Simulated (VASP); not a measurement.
Computed with PBE GGA, VASP's PBE PAW potentials (set 64) (plane waves; VASP).

The input files of a VASP run:

**POSCAR**
```
TiC(110) slab
1
    3.0647598429     0.0000000000     0.0000000000
    0.0000000000     4.3342254485    -0.0000000000
   -0.0000000000    -0.0000000000    24.2089183421
Ti C
6 6
Direct
  0.0000000000   0.0000000000   0.3417550000
  0.5000000000   0.5000000000   0.4050530000
  0.0000000000   0.0000000000   0.4683510000
  0.5000000000   0.5000000000   0.5316490000
  0.0000000000   0.0000000000   0.5949470000
  0.5000000000   0.5000000000   0.6582450000
  0.5000000000   0.0000000000   0.4050530000
  0.0000000000   0.5000000000   0.3417550000
  0.5000000000   0.0000000000   0.5316490000
  0.0000000000   0.5000000000   0.4683510000
  0.5000000000   0.0000000000   0.6582450000
  0.0000000000   0.5000000000   0.5949470000
```

**KPOINTS**
```
Automatic mesh
0
Gamma
9 7 1
0 0 0
```

### INCAR
```
IBRION = 2
IDIPOL = 3
LREAL = .FALSE.
GGA = PE   ! PBE
LASPH = .TRUE.
LCHARG = .FALSE.
SIGMA = 0.1   ! width (eV)
PREC = Normal
LDIPOL = .TRUE.
LMAXMIX = 4
ISMEAR = 1   ! Methfessel-Paxton
EDIFFG = -0.03
SYSTEM = TiC(110) slab
ENCUT = 450
EDIFF = 1E-5   ! SCF stop (eV)
DIPOL = 0.5 0.5 0.5
ISIF = 2   ! forces and stress, cell fixed
NELM = 100
LWAVE = .TRUE.
NELMIN = 4
NSW = 50   ! most ionic steps
ALGO = Normal
```

POTCAR, in this order: Ti_sv C (PBE.64 set). Program: vasp_std.

At this cut-off the stress carries a Pulay error, which pulls relaxed volumes low.

Q: Predict the energy per atom (σ→0), band gap (on the k-mesh).

A: 
| Quantity | Value |
|---|---|
| energy per atom (σ→0) | -8.859 eV/atom |
| band gap (on the k-mesh) | none (metal, semimetal or under 0.01 eV) |

### OSZICAR
```
...
       N       E                     dE             d eps       ncg     rms          rms(c)
DAV:   1    -0.106303424770E+03    0.35869E-03   -0.14411E-01  2365   0.278E+00    0.858E-02
DAV:   2    -0.106304060287E+03   -0.63552E-03   -0.85397E-03  2945   0.621E-01    0.107E-01
DAV:   3    -0.106303984190E+03    0.76097E-04   -0.90088E-04  3294   0.273E-01    0.558E-02
DAV:   4    -0.106303968696E+03    0.15494E-04   -0.16592E-04  3023   0.983E-02    0.336E-02
DAV:   5    -0.106303960138E+03    0.85573E-05   -0.11130E-04  3135   0.916E-02    0.101E-02
DAV:   6    -0.106303959552E+03    0.58651E-06   -0.12732E-05  1759   0.351E-02
  14 F= -.10630396E+03 E0= -.10630329E+03  d E =-.175657E-03
```

The cell is a thin slab with vacuum, built from TiC (rock salt): (110) face.
